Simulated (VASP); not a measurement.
# Al(110)-(2x1)-Sn surface alloy in VASP, part 2 of 3

How does Al(110)-(2x1)-Sn surface alloy behave as a surface?

VASP 6.6.1; LDA; plane waves and PAW (Al, Sn).

So far. Step 2 (Relaxing the slab): The run ended after 13 ionic steps, 0.243 eV below its first step, once the forces on the free atoms met EDIFFG = -0.03.

## 3. Vacuum level and density of states

A static run writes the electrostatic potential without exchange and correlation (LVHAR), which is flat in the vacuum and gives the level to count from. The dipole correction cancels the field that unlike faces would set up across the vacuum.

Contents of INCAR:

```
SYSTEM = Al9Sn
PREC = Normal
ENCUT = 300
EDIFF = 1E-06
NELM = 120
ISMEAR = -1
SIGMA = 0.1
LREAL = .FALSE.
ALGO = Fast
GGA = CA
NBANDS = 39
LORBIT = 11
LWAVE = .TRUE.
LCHARG = .TRUE.
IDIPOL = 3
LDIPOL = .TRUE.
DIPOL = 0.5 0.5 0.49
LVHAR = .TRUE.
LVACPOTAV = .TRUE.
LELF = .TRUE.
NEDOS = 1500
```

Contents of POSCAR:

```
Al9Sn
1.0
    4.0500000000      0.0000000000      0.0000000000
    0.0000000000      5.7275649276      0.0000000000
    0.0000000000      0.0000000000     23.3155649276
Al Sn
9 1
Direct
    0.0000000000      0.0000000000      0.3703003166
    0.0000000000      0.5000000000      0.3748871073
    0.5000000000      0.2474456446      0.4282161536
    0.5000000000      0.7525543554      0.4282161536
    0.0000000000      0.0000000000      0.4864285563
    0.0000000000      0.5000000000      0.4923703578
    0.5000000000      0.2463005886      0.5478273257
    0.5000000000      0.7536994114      0.5478273257
    0.0000000000      0.0000000000      0.6027476612
    0.0000000000      0.5000000000      0.6203022242
```

Contents of KPOINTS:

```
Automatic mesh
0
Gamma
7 5 1
0 0 0
```

The projector-augmented-wave data sets are Al and Sn (LDA family, release 64).

The run is started by

```bash
> mpirun -np 4 vasp_std
```

Log:

```text
[banner, memory and clock lines left out]
running    4 mpi-ranks, on    1 nodes
 distrk:  each k-point on    4 cores,    1 groups
 distr:  one band on    1 cores,    4 groups

 POSCAR found type information on POSCAR AlSn
 POSCAR found :  2 types and      10 ions
 LDA part: xc-table for (Slater(with rela. corr.)+CA(PZ))
 , standard interpolation
|                                                                             |
|           W    W    AA    RRRRR   N    N  II  N    N   GGGG   !!!           |
|           W    W   A  A   R    R  NN   N  II  NN   N  G    G  !!!           |
|           W    W  A    A  R    R  N N  N  II  N N  N  G       !!!           |
|           W WW W  AAAAAA  RRRRR   N  N N  II  N  N N  G  GGG   !            |
|           WW  WW  A    A  R   R   N   NN  II  N   NN  G    G                |
|           W    W  A    A  R    R  N    N  II  N    N   GGGG   !!!           |
|                                                                             |
|     The number of bands has been changed from the values supplied in        |
|     The orbitals not found in the WAVECAR file will be initialized with     |
|     random numbers, which is usually adequate. For correlated               |
|     calculations, however, you should redo the groundstate calculation.     |
|     I found NBANDS = 39. Now, NBANDS = 40.                                  |
|                                                                             |

 POSCAR, INCAR and KPOINTS ok, starting setup
 FFT: planning ... GRIDC
 FFT: planning ... GRID_SOFT
 FFT: planning ... GRID
 WAVECAR not read
 entering main loop
       N       E                     dE             d eps       ncg     rms          rms(c)
DAV:   1     0.576091307650E+02    0.57609E+02   -0.63470E+03   960   0.346E+02
DAV:   2    -0.359151264100E+02   -0.93524E+02   -0.87231E+02  1320   0.865E+01
DAV:   3    -0.411941283298E+02   -0.52790E+01   -0.50634E+01  1200   0.189E+01
DAV:   4    -0.413868380110E+02   -0.19271E+00   -0.19251E+00  1376   0.433E+00
DAV:   5    -0.413930066798E+02   -0.61687E-02   -0.61683E-02  1368   0.733E-01    0.539E+00
RMM:   6    -0.395971168667E+02    0.17959E+01   -0.41586E-01  1070   0.108E+00    0.301E+00
RMM:   7    -0.398476494106E+02   -0.25053E+00   -0.12457E-01  1227   0.761E-01    0.235E+00
RMM:   8    -0.392560553762E+02    0.59159E+00   -0.51785E-02  1252   0.494E-01    0.117E+00
RMM:   9    -0.391706673805E+02    0.85388E-01   -0.38934E-02  1233   0.452E-01    0.322E-01
RMM:  10    -0.391647668222E+02    0.59006E-02   -0.75449E-03  1304   0.250E-01    0.138E-01
RMM:  11    -0.391650377731E+02   -0.27095E-03   -0.26086E-03  1287   0.149E-01    0.628E-02
RMM:  12    -0.391665934630E+02   -0.15557E-02   -0.16999E-03  1278   0.990E-02    0.308E-02
RMM:  13    -0.391681307212E+02   -0.15373E-02   -0.55288E-04  1317   0.586E-02    0.163E-02
RMM:  14    -0.391690101269E+02   -0.87941E-03   -0.17251E-04  1357   0.328E-02    0.106E-02
RMM:  15    -0.391695910680E+02   -0.58094E-03   -0.64518E-05  1305   0.183E-02    0.431E-03
RMM:  16    -0.391697776220E+02   -0.18655E-03   -0.26321E-05  1284   0.119E-02    0.541E-03
RMM:  17    -0.391698246900E+02   -0.47068E-04   -0.67839E-06  1193   0.649E-03    0.377E-03
RMM:  18    -0.391698507184E+02   -0.26028E-04   -0.22226E-06  1130   0.372E-03    0.172E-03
RMM:  19    -0.391698617201E+02   -0.11002E-04   -0.16496E-06  1140   0.267E-03    0.874E-04
RMM:  20    -0.391698732421E+02   -0.11522E-04   -0.44228E-07  1057   0.180E-03    0.832E-04
RMM:  21    -0.391698791169E+02   -0.58747E-05   -0.37806E-07  1071   0.135E-03    0.552E-04
RMM:  22    -0.391698816434E+02   -0.25266E-05   -0.11333E-07   932   0.981E-04    0.245E-04
RMM:  23    -0.391698837497E+02   -0.21063E-05   -0.88126E-08   954   0.807E-04    0.133E-04
RMM:  24    -0.391698839508E+02   -0.20101E-06   -0.12761E-08   755   0.631E-04
|                                                                             |
|           W    W    AA    RRRRR   N    N  II  N    N   GGGG   !!!           |
|           W    W   A  A   R    R  NN   N  II  NN   N  G    G  !!!           |
|           W    W  A    A  R    R  N N  N  II  N N  N  G       !!!           |
|           W WW W  AAAAAA  RRRRR   N  N N  II  N  N N  G  GGG   !            |
|           WW  WW  A    A  R   R   N   NN  II  N   NN  G    G                |
|           W    W  A    A  R    R  N    N  II  N    N   GGGG   !!!           |
|                                                                             |
|     Did not find any points to average over, which means that no vacuum     |
|     field-free region was found. Please increase the size of  your cell     |
|     in the dimension of the dipole correction to obtain accurate            |
|     workfunction values.                                                    |
|                                                                             |

   1 F= -.39169884E+02 E0= -.39089123E+02  d E =-.161522E+00
 writing wavefunctions
```

Elapsed: 41 s, on 4 MPI ranks of Intel Xeon Platinum 8259CL at 2.50GHz (Skylake/Cascade Lake), shared host; peak memory 0.62 GiB; 2.7 min of CPU time.

From OUTCAR (step 3):

```text
The static configuration has the point symmetry C_2v.

 Found     12 irreducible k-points:

   k-points           NKPTS =     12   k-points in BZ     NKDIM =     12   number of bands    NBANDS=     40

   NELECT =      31.0000    total number of electrons

 dipolmoment           0.000000      0.000000      0.001253 electrons x Angstroem

 E-fermi :  -0.3711

 k-point     1 :       0.0000    0.0000    0.0000
  band No.  band energies     occupation
    ...
     10      -2.8407      2.00000
     11      -2.3230      2.00000
     12      -1.6195      1.99999
     13      -1.4380      1.99995
     14      -1.3906      1.99993
     15      -0.0408      0.07096
     16       0.2653      0.00344
     17       0.8201      0.00001
     18       0.9771      0.00000
     19       1.1511      0.00000
    ...

 k-point     2 :       0.1429    0.0000    0.0000
  band No.  band energies     occupation
    ...
     11      -2.6983      2.00000
     12      -2.1800      2.00000
     13      -1.3810      1.99992
     14      -0.5691      1.75737
     15      -0.3501      0.89527
     16      -0.1939      0.29056
     17       0.1204      0.01457
     18       0.3929      0.00096
     19       0.8355      0.00001
     20       0.9306      0.00000
    ...

  Total       -3.3851044     -3.3012638     -0.1639519      0.0000000      0.0000000      0.0000000
  in kB      -10.0279384     -9.7795715     -0.4856865      0.0000000      0.0000000      0.0000000
  external PRESSURE =      -6.7643988 kB  Pullay stress =       0.0000000 kB

 POSITION                                       TOTAL-FORCE (eV/Angst)
 -----------------------------------------------------------------------------------
      0.00000      0.00000      8.63376         0.000000      0.000000      0.012909
      0.00000      2.86378      8.74070         0.000000      0.000000     -0.004823
      2.02500      1.41726      9.98410         0.000000      0.010783     -0.004620
      2.02500      4.31030      9.98410         0.000000     -0.010783     -0.004620
      0.00000      0.00000     11.34136         0.000000      0.000000      0.021138
      0.00000      2.86378     11.47989         0.000000      0.000000     -0.013648
      2.02500      1.41070     12.77290         0.000000     -0.009072      0.000624
      2.02500      4.31686     12.77290        -0.000000      0.009072      0.000624
      0.00000      0.00000     14.05340         0.000000      0.000000     -0.005085
      0.00000      2.86378     14.46270         0.000000      0.000000     -0.002500
 -----------------------------------------------------------------------------------
    total drift:                               -0.000000     -0.000000      0.000672

  FREE ENERGIE OF THE ION-ELECTRON SYSTEM (eV)
  ---------------------------------------------------
  free  energy   TOTEN  =       -39.1698839508 eV

  energy  without entropy=      -39.0083619009  energy(sigma->0) =      -39.08912293

 vacuum level on the upper side and lower side of the slab         3.836         3.826

 total charge
# of ion       s       p       d       tot
------------------------------------------
    1        0.487   0.306   0.000   0.793
    2        0.487   0.309   0.000   0.796
    3        0.443   0.349   0.000   0.792
    4        0.443   0.349   0.000   0.792
    5        0.444   0.371   0.000   0.815
    6        0.443   0.354   0.000   0.797
    7        0.445   0.352   0.000   0.797
    8        0.445   0.352   0.000   0.797
    9        0.496   0.309   0.000   0.806
   10        1.513   1.476   0.112   3.101
--------------------------------------------------
tot          5.647   4.525   0.112  10.285

[... 6 parts as in an earlier step ...]

[... 6 further parts left out ...]
```

This step gave:

- electronic cycles: 24
- Fermi energy: -0.3711 eV
- DOS at the Fermi level: 4.919 states/eV/cell
- dipole moment: 0, 0, 0.001253 e·Å
- vacuum levels: 3.836, 3.826 eV
- work functions of the upper and lower face: 4.207, 4.197 eV

The density of states has structure finer than the step of the table below, so its rows give means over 1 eV, whole bins alone (the curve runs from -11.9 to 7.95 eV). Peaks (eV: height): total -2.2: 5.07, 0.5: 6.11, 1.7: 6.17, 5.2: 10.1; Al s -6.0: 0.764, -4.8: 0.627, -3.8: 0.506, 0.4: 0.494; Al p 1.7: 0.880, 3.7: 0.943, 5.2: 1.13, 6.4: 1.14; Sn s -9.2: 0.405, -8.6: 0.449, -8.0: 0.364, -6.8: 0.314; Sn p -2.3: 0.432, 0.1: 0.438, 2.7: 0.387, 3.2: 0.361.

Means over bins of 0.071 eV. The density of states by energy, zero at the Fermi level; means over each step; values in states/eV/cell:

```tsv
energy (eV)	total	Al s	Al p	Sn s	Sn p
-11	0.415	0.0986	0.00424	0.0349	0.00447
-10	0.983	0.213	0.0225	0.101	0.0132
-9	2.07	0.376	0.0765	0.334	0.0275
-8	2.00	0.354	0.109	0.254	0.0278
-7	1.98	0.341	0.129	0.220	0.0245
-6	3.06	0.547	0.225	0.174	0.0768
-5	2.88	0.491	0.245	0.105	0.100
-4	3.38	0.479	0.350	0.0906	0.171
-3	3.81	0.360	0.485	0.0724	0.282
-2	4.58	0.363	0.649	0.0580	0.326
-1	3.82	0.331	0.502	0.0494	0.269
0	4.94	0.443	0.607	0.0489	0.363
1	5.08	0.429	0.644	0.0351	0.310
2	5.22	0.334	0.724	0.0243	0.295
3	6.20	0.387	0.793	0.0395	0.330
4	6.76	0.341	0.830	0.0292	0.251
5	8.94	0.345	0.982	0.0335	0.271
6	8.38	0.274	1.04	0.0324	0.188
7	4.76	0.140	0.673	0.00932	0.0913
```

The planar average of the electrostatic potential oscillates, so the rows of the table below give means over windows of 1.4 Å about each position, cut where the curve ends. Its maxima inside the range that stand out by 2 % of the span (Å: eV): 9.3: -6.56, 10.7: -5.04, 12.1: -5.85, 13.4: -5.90. Its minima: 8.7: -10.2, 9.9: -10.6, 11.4: -10.4, 12.8: -10.6, 14.1: -9.23.

Zero at the Fermi level. Planar average of the electrostatic potential against height; means over each step:

height (Å), planar average of the electrostatic potential (eV) and a bar from the least value:
```
     0.70        4.2 ##############################
     2.10        4.2 ##############################
     3.50        4.2 ##############################
     4.90        4.2 ##############################
     6.30        4.0 ##############################
     7.70        0.2 #####################
     9.10       -8.5 
    10.50       -7.9 #
    11.90       -8.3 
    13.30       -8.2 #
    14.70       -4.8 #########
    16.10        3.4 ############################
    17.50        4.2 ##############################
    18.90        4.2 ##############################
    20.30        4.2 ##############################
    21.70        4.2 ##############################
    23.10        4.2 ##############################
```

Density of states in the PAW spheres, an atom over height of the layer and energy from the Fermi level.

Ten even steps from '0' (0.038 states/eV) to '9' (0.485 states/eV), each cell a mean:
```
22212129
21111129
12110127
11000016
11110117
11111115
22111128
22111119
11111117
11101117
11110116
10111115
10111114
11101114
10000003
00000003
01101105
01111115
00000005
00000004
00000003
00000006
```
Columns: height of the layer (Å) from 8.6 to 14.5 (not evenly spaced); rows upwards: energy from the Fermi level (eV) from -7.9 to 0.5.

Electrostatic potential energy in the cb plane at fractional x = 0.000, with atoms of Al and Sn within 0.2 Å of it. With pseudopotentials it is smooth inside the atoms' cores, unlike the true potential.

Values in eV, 8 rows by 16 columns, each cell a mean:
```
  3  -6 -48 -11 -17 -44  -4 -31 -32   1   4   4   4   4   4   4
  4   1  -4   0  -1  -4   1  -3  -3   2   4   4   4   4   4   4
  3   1  -9  -2  -2 -10  -1  -5 -17  -2   3   4   4   4   4   4
  3  -5 -59 -21 -15 -62  -8 -19 -34 -12   3   4   4   4   4   4
  3  -3 -46 -15 -11 -49  -6 -16 -32 -10   3   4   4   4   4   4
  4   2  -4  -1   0  -4   1  -2 -10   0   4   4   4   4   4   4
  3   0 -10  -2  -3 -10   0  -7  -7   2   4   4   4   4   4   4
  3  -8 -62 -15 -24 -57  -5 -41 -41   0   4   4   4   4   4   4
```
Columns run along c (16.0 Å, from fractional 0.27 to 0.95 of the cell; values clipped at the 3rd and 97th percentile), rows up along b (5.7 Å). Atoms in or near the plane, at fractional coordinates: Al at (0.37, 0.00), Al at (0.37, 0.50), Al at (0.49, 0.00), Al at (0.49, 0.50), Al at (0.60, 0.00), Sn at (0.62, 0.50).

Valence density in the cb plane at fractional x = 0.000, with atoms of Al and Sn within 0.2 Å of it. It is the smooth field of the valence electrons, not physical close to the nuclei.

Ten even steps from '0' (-0.06 e/Å³) to '9' (0.27 e/Å³), each cell a mean:
```
22346633688885358888633664322111111111111111
22246777777777778777777764322111111111111111
22235788766667777666788764322111111111111111
22234678765567776555678864322111111111111111
22234688766667877655789986422211111111111111
22235777777777777767887798532211111111111111
22245643578886336878961269742211111111111111
22245632478885226878950069742211111111111111
22235765677787557777874589632211111111111111
22235788776677777666799997532211111111111111
22234688765567776555689975322211111111111111
22234688765567776655678764322111111111111111
22235788776677777666788864322111111111111111
22346755788886568888755764322111111111111111
22346522588984248988622564322111111111111111
```
Columns run along c (16.0 Å, from fractional 0.27 to 0.95 of the cell), rows up along b (5.7 Å). Atoms in or near the plane, at fractional coordinates: Al at (0.37, 0.00), Al at (0.37, 0.50), Al at (0.49, 0.00), Al at (0.49, 0.50), Al at (0.60, 0.00), Sn at (0.62, 0.50).

ELF in the cb plane at fractional x = 0.000, with atoms of Al and Sn within 0.2 Å of it. It is the smooth field of the valence electrons, not physical close to the nuclei.

Ten even steps from '0' (0.00) to '9' (0.93), each cell a mean:
```
25789841246662014665312688742000000000000000
13689985444554345544446887531000000000000000
12468887633345555433457876421000000000000000
01357887632234554322356776531000000000000000
01367888643345665422367888763200000000000000
12578985444555334544578999986410000000000000
13689851135664102555688999997521002000000000
13689840036664002566788999998521000000000000
13578874345565223554678999997420000000000000
02468887543345555433468999875310000000000000
01357887632234554322357887542100000000000000
02467887532234554322357776421000000010000000
13578987543455555544457887421000000000000000
24789862245653125655323788641000000000000000
35799730146762004665300588752100000000000000
```
Columns run along c (16.0 Å, from fractional 0.27 to 0.95 of the cell), rows up along b (5.7 Å). Atoms in or near the plane, at fractional coordinates: Al at (0.37, 0.00), Al at (0.37, 0.50), Al at (0.49, 0.00), Al at (0.49, 0.50), Al at (0.60, 0.00), Sn at (0.62, 0.50).

The map of layer states is cut here 0.5 eV above the Fermi level, so it leaves out the states above that.

The vacuum level lies 4.21 eV above the Fermi level at the upper face; both faces agree, as the slab has next to no dipole.

The program found no field-free point at its default tolerance, but its printed level agrees with the flat part of the planar average.

On this mesh the fine structure of the density of states is sampling noise, and high empty states may be cut by the number of bands.

[end of part 2 of 3]

[Lines on the potential files, build, host, timing and source positions are cut from VASP's logs without a mark.]

[Logs are printed without paths, hosts, clocks, repeated set-up lines and the standing remarks that a program may print on its own settings, such as how far it seeks lower states.]

[Hosts, paths, dates, database ids (printed as entryN), source tags and the programs' standing remarks are cut or masked in the printed files.]

[Runs that stopped without an error message from VASP are left out.]

[In band tables of VASP the shares of atoms and orbitals are scaled to a sum of 1 inside the atoms' spheres.]
